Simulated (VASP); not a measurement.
Level of theory: r2SCAN meta-GGA, VASP's PBE PAW potentials (set 64) (plane waves; VASP).

VASP input:

INCAR:
```
# general
SYSTEM  = TlBr
PREC    = Accurate
ENCUT   = 520
LREAL   = .False.
LASPH   = .True.

# electronic loop
EDIFF   = 1E-7
NELM    = 100
ALGO    = Normal
LMAXMIX = 4
LMIXTAU = .True.

# smearing
ISMEAR  = 0
SIGMA   = 0.05

# functional
METAGGA = R2SCAN

# ions
ISIF    = 2

# output
LWAVE   = .False.
LCHARG  = .False.
```

File KPOINTS:
```
Regular mesh
0
gamma
  7 7 7
0 0 0
```

### POSCAR
```
TlBr
1
    3.9552107651     0.0000000000     0.0000000000
    0.0000000000     3.9552107651     0.0000000000
    0.0000000000     0.0000000000     3.9552107651
Tl Br
1 1
Direct
  0.0000000000   0.0000000000   0.0000000000
  0.5000000000   0.5000000000   0.5000000000
```

POTCAR, in this order: Tl_d Br (PBE.64 set). Program: vasp_std.

**Question.** Predict the energy per atom (σ→0).

**Answer.** 
energy per atom (σ→0): -34.188 eV/atom

File OSZICAR:
```
...
DAV:  17    -0.683763733814E+02    0.99300E-04   -0.72003E-04   560   0.154E-01    0.483E-02
DAV:  18    -0.683763942988E+02   -0.20917E-04   -0.23000E-05   572   0.459E-02    0.317E-02
DAV:  19    -0.683764130426E+02   -0.18744E-04   -0.12228E-05   584   0.403E-02    0.149E-02
DAV:  20    -0.683764251177E+02   -0.12075E-04   -0.41128E-06   602   0.208E-02    0.120E-02
DAV:  21    -0.683764268518E+02   -0.17341E-05   -0.15249E-06   566   0.136E-02    0.457E-03
DAV:  22    -0.683764267082E+02    0.14362E-06   -0.16066E-07   472   0.257E-03    0.189E-03
DAV:  23    -0.683764267406E+02   -0.32418E-07   -0.23050E-08   298   0.174E-03
   1 F= -.68376427E+02 E0= -.68376427E+02  d E =-.626587E-18
```

The compound is TlBr in the CsCl type structure. This cell is one point of a volume scan, at 0.97 of the reference volume.
